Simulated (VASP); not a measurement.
These are PBE GGA with spin-orbit coupling, VASP's PBE PAW potentials (set 64) (plane waves; VASP 6.6.1) values and carry that method's errors.

Input for VASP

**KPOINTS**
```
Automatic mesh
0
Gamma
6 6 6
0 0 0
```

### POSCAR
```
SrSe
4.4123460
  0.0000000000   0.7071068316   0.7071068316
  0.7071068316   0.0000000000   0.7071068316
  0.7071068316   0.7071068316   0.0000000000
Sr Se
1 1
Cart
  0.0000000000   0.0000000000   0.0000000000
  0.7071068316   0.7071068316   0.7071068316
```

**INCAR**
```
# general
SYSTEM      =  SrSe
PREC        =  Accurate
ENCUT       =  400   # plane-wave cut-off (eV)
LREAL       =  F
LASPH       =  T   # aspherical one-centre terms

# electronic loop
EDIFF       =  1E-6   # SCF stop (eV)
NELM        =  100
ALGO        =  Normal   # blocked Davidson
LMAXMIX     =  4   # l cut-off of mixed one-centre charges

# smearing
ISMEAR      =  0   # Gaussian
SIGMA       =  0.05   # width (eV)

# functional
GGA         =  PE
GGA_COMPAT  =  F

# spin
MAGMOM      =  6*0
LSORBIT     =  T

# ions
ISIF        =  2   # forces and stress, cell fixed

# output
LWAVE       =  F
LCHARG      =  F
```

POTCAR, in this order: Sr_sv Se (PBE.64 set). Program: vasp_ncl.

The run wrote:

### OUTCAR
```
 ion  position               nearest neighbor table
   1  0.000  0.000  0.000-   2 3.12   2 3.12   2 3.12   2 3.12   2 3.12   2 3.12
   2  0.500  0.500  0.500-   1 3.12   1 3.12   1 3.12   1 3.12   1 3.12   1 3.12
  LATTYP: Found a face centered cubic cell.
 ALAT       =     6.2400000000
 Subroutine PRICEL returns:
 Original cell was already a primitive cell.
 Subroutine GETGRP returns: Found 48 space group operations
The static configuration has the point symmetry O_h .
The dynamic configuration has the point symmetry O_h .
The overall configuration has the point symmetry O_h .
 Subroutine INISYM returns: Found 48 space group operations
 Subroutine IBZKPT returns following result:
 Found     16 irreducible k-points:

 Following reciprocal coordinates:
            Coordinates               Weight
  0.000000  0.000000  0.000000      1.000000
  0.166667  0.000000  0.000000      8.000000
  0.333333  0.000000  0.000000      8.000000
  0.500000  0.000000  0.000000      4.000000
  0.166667  0.166667  0.000000      6.000000
  0.333333  0.166667  0.000000     24.000000
  0.500000  0.166667  0.000000     24.000000
 -0.333333  0.166667  0.000000     24.000000
...
```

**OSZICAR**
```
       N       E                     dE             d eps       ncg     rms          rms(c)
DAV:   1     0.777800714479E+02    0.77780E+02   -0.62536E+03   768   0.970E+02
DAV:   2    -0.367423207667E+01   -0.81454E+02   -0.76918E+02   960   0.222E+02
DAV:   3    -0.942668614221E+01   -0.57525E+01   -0.57217E+01  1280   0.506E+01
DAV:   4    -0.960135989915E+01   -0.17467E+00   -0.17446E+00  1080   0.733E+00
DAV:   5    -0.960379882931E+01   -0.24389E-02   -0.24387E-02  1128   0.779E-01    0.229E+01
DAV:   6    -0.936813012430E+01    0.23567E+00   -0.46381E-01   920   0.364E+00    0.145E+01
DAV:   7    -0.935667578652E+01    0.11454E-01   -0.13729E-01  1072   0.225E+00    0.866E+00
DAV:   8    -0.936887346230E+01   -0.12198E-01   -0.37449E-02  1128   0.148E+00    0.584E-01
DAV:   9    -0.936717531887E+01    0.16981E-02   -0.13099E-02   952   0.558E-01    0.209E-01
DAV:  10    -0.936775368161E+01   -0.57836E-03   -0.10070E-03   912   0.231E-01    0.122E-01
DAV:  11    -0.936777069622E+01   -0.17015E-04   -0.31667E-05  1040   0.333E-02    0.574E-02
DAV:  12    -0.936778060409E+01   -0.99079E-05   -0.85918E-06   848   0.164E-02    0.366E-02
DAV:  13    -0.936779072512E+01   -0.10121E-04   -0.13944E-05   896   0.238E-02    0.786E-03
DAV:  14    -0.936779068622E+01    0.38901E-07   -0.45613E-07   736   0.438E-03
   1 F= -.93677907E+01 E0= -.93677907E+01  d E =-.207206E-10  mag=    -0.0000    -0.0000    -0.0000
```

### OUTCAR
```
------------------------ aborting loop because EDIFF is reached ----------------------------------------
  FORCE on cell =-STRESS in cart. coord.  units (eV):
  Direction    XX          YY          ZZ          XY          YZ          ZX
  --------------------------------------------------------------------------------------
  Total        0.4854425      0.4854425      0.4854425     -0.0000000     -0.0000000     -0.0000000
  in kB       12.8042635     12.8042635     12.8042635     -0.0000000     -0.0000000     -0.0000000
  external PRESSURE =      12.8042635 kB  Pullay stress =       0.0000000 kB
  volume of cell :       60.74
      direct lattice vectors                 reciprocal lattice vectors
     0.000000000  3.120000000  3.120000000    -0.160256410  0.160256410  0.160256410
     3.120000000  0.000000000  3.120000000     0.160256410 -0.160256410  0.160256410
     3.120000000  3.120000000  0.000000000     0.160256410  0.160256410 -0.160256410
 POSITION                                       TOTAL-FORCE (eV/Angst)
 -----------------------------------------------------------------------------------
      0.00000      0.00000      0.00000        -0.000000     -0.000000     -0.000000
      3.12000      3.12000      3.12000         0.000000      0.000000      0.000000
 -----------------------------------------------------------------------------------
    total drift:                                0.000000      0.000000      0.000000
  FREE ENERGIE OF THE ION-ELECTRON SYSTEM (eV)
  ---------------------------------------------------
  free  energy   TOTEN  =        -9.3677906862 eV

  energy  without entropy=       -9.3677906862  energy(sigma->0) =       -9.36779069

 Ion:    1  E_soc:     -0.1753995

 Ion:    2  E_soc:     -0.0364308
```
(Selected blocks of OUTCAR.)

The compound is SrSe in the rock salt structure. The cell was not relaxed at this level.
